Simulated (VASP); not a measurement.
Here is a VASP 6.6.1 calculation.

INCAR

```
PREC = Accurate
ENCUT = 520
EDIFF = 1E-7
ISMEAR = 1
SIGMA = 0.1
LREAL = F
LASPH = T
NELM = 60
ALGO = Fast
ISIF = 2
LWAVE = F
LCHARG = F
GGA = PE
IBRION = 2
NSW = 40
EDIFFG = -0.01
```

KPOINTS

```
Automatic mesh
0
Gamma
  14 14 1
```

File POSCAR:

```
Ti5N3O2
1.0
    2.9981327522      0.0000000000      0.0000000000
    0.0000000000      2.9981327522      0.0000000000
    0.0000000000      0.0000000000     22.4800000000
Ti O N
5 2 3
Direct
    0.0000000000      0.0000000000      0.3113879004
    0.5000000000      0.5000000000      0.4056939502
    0.0000000000      0.0000000000      0.5000000000
    0.5000000000      0.5000000000      0.5943060498
    0.0000000000      0.0000000000      0.6886120996
    0.5000000000      0.5000000000      0.3113879004
    0.5000000000      0.5000000000      0.6886120996
    0.0000000000      0.0000000000      0.4056939502
    0.5000000000      0.5000000000      0.5000000000
    0.0000000000      0.0000000000      0.5943060498
```

Potentials or basis: VASP PAW PBE potentials, release 64 (Ti_sv, O, N).

The run is started by

```sh
$ cat potpaw_PBE.64/Ti_sv/POTCAR potpaw_PBE.64/O/POTCAR potpaw_PBE.64/N/POTCAR > POTCAR
$ mpirun -np 1 vasp_std > vasp.out
```

Q: Estimate the band gap on the k mesh.

A: None (metal or under the smearing width).

Q: What does it give for the energy gained by relaxing?

A: 64.2 meV/atom.

Final structure:
```
Ti O N
1.0
     2.99813    0.00000    0.00000
     0.00000    2.99813    0.00000
     0.00000    0.00000   22.48000
Ti O N
5 2 3
Direct
  0.00000 0.00000 0.31811
  0.50000 0.50000 0.40607
  0.00000 0.00000 0.50000
  0.50000 0.50000 0.59393
  0.00000 0.00000 0.68189
  0.50000 0.50000 0.30172
  0.50000 0.50000 0.69828
  0.00000 0.00000 0.40648
  0.50000 0.50000 0.50000
  0.00000 0.00000 0.59352
```

Caveat: an odd number of electrons without spin polarisation forces a metal; a magnetic or distorted state may lie lower; semilocal functionals often make such compounds metallic where correlation or magnetic order opens a gap, which also shifts bond lengths.

Time and hardware: the PBE relaxation behind this (10 atoms in its input) took 91 min of wall time on one MPI rank of Intel Xeon 6975P-C (Granite Rapids). The host was shared with other jobs, which can slow a run.
